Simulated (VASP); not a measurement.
OSZICAR of a VASP run on VN (rock salt):

OSZICAR:
```
       N       E                     dE             d eps       ncg     rms          rms(c)
DAV:   1     0.148961989759E+03    0.14896E+03   -0.10165E+04  3120   0.157E+03
DAV:   2    -0.156881295403E+02   -0.16465E+03   -0.15952E+03  3350   0.423E+02
DAV:   3    -0.234665955534E+02   -0.77785E+01   -0.76615E+01  3473   0.934E+01
DAV:   4    -0.235828555691E+02   -0.11626E+00   -0.11610E+00  3585   0.110E+01
DAV:   5    -0.235843574002E+02   -0.15018E-02   -0.15018E-02  3476   0.110E+00    0.287E+01
DAV:   6    -0.194660971850E+02    0.41183E+01   -0.32990E+01  3919   0.726E+01    0.100E+01
DAV:   7    -0.184284281804E+02    0.10377E+01   -0.88392E+00  3623   0.372E+01    0.922E+00
DAV:   8    -0.182957825066E+02    0.13265E+00   -0.80095E-01  3363   0.134E+01    0.130E+00
DAV:   9    -0.182811010781E+02    0.14681E-01   -0.44943E-02  3333   0.306E+00    0.370E-01
DAV:  10    -0.182798786663E+02    0.12224E-02   -0.49445E-03  4130   0.935E-01    0.318E-01
DAV:  11    -0.182796315413E+02    0.24712E-03   -0.24969E-03  3150   0.677E-01    0.169E-01
DAV:  12    -0.182795615624E+02    0.69979E-04   -0.29811E-04  3160   0.249E-01    0.231E-02
DAV:  13    -0.182795644548E+02   -0.28924E-05   -0.80284E-06  3470   0.296E-02    0.817E-03
DAV:  14    -0.182795641904E+02    0.26444E-06   -0.87075E-07  3165   0.120E-02    0.107E-03
DAV:  15    -0.182795641884E+02    0.19254E-08   -0.37057E-08  1565   0.303E-03
   1 F= -.18279564E+02 E0= -.18279137E+02  d E =-.128085E-02
```

Question: Which electronic solver shows in the log?

Answer: It is blocked Davidson (ALGO = Normal, or the opening steps of other solvers). The INCAR had ALGO = Normal.

Question: How was spin treated?

Answer: Without spin polarisation: there is no mag entry.

Question: Can the final energy be trusted as converged?

Answer: The calculation finished and met its thresholds. It stopped with EDIFF = 1E-7, NELM = 100 (RPBE GGA, plane waves, VASP's PBE PAW potentials (set 64)).

The compound is VN in the rock salt structure, which distorts at low temperature. It was relaxed first. The run is not spin-polarised, so no magnetic state was tried. VASP warned that the highest band is occupied, so more bands are needed.
